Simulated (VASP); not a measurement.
Input:

```xyz
2
Lattice="1.8309 -3.1712 0.0000 1.8309 3.1712 0.0000 0.0000 0.0000 5.7630" Properties=species:S:1:pos:R:3 pbc="T T T"
Dy     1.9509     1.1071     1.4407
Dy     1.8309    -1.0571     4.3223
```

The numbers are results of PBE GGA, VASP's PBE PAW potentials (set 64) (plane waves; VASP), not measurements. Numerical set-up: 400 eV cut-off, 9×9×5 Γ-centred mesh, first-order Methfessel-Paxton smearing of 0.10 eV, potentials Dy_3.

The 4f electrons are frozen in the core of the lanthanide potential, so 4f levels, which can set the real gap, and their magnetism are missing.

### Question
The ions are relaxed. Predict the relaxed structure.

### Answer

```xyz
2
Lattice="1.8309 -3.1712 0.0000 1.8309 3.1712 0.0000 0.0000 0.0000 5.7630" Properties=species:S:1:pos:R:3 pbc="T T T"
Dy     1.8910     1.0801     1.4407
Dy     1.8908    -1.0301     4.3223
```
Space group P6_3/mmc (194), at a tolerance of 0.03 Å.

### Question
How much energy does the relaxation gain?

### Answer
The energy (σ→0) changes by -6.4 meV/atom, in 5 ionic steps.

The compound is Dy in the hcp structure. In the starting cell atoms are displaced from their ideal sites. This run relaxes the ions in a fixed cell. Symmetry was kept, so distortions that lower it aren't found.
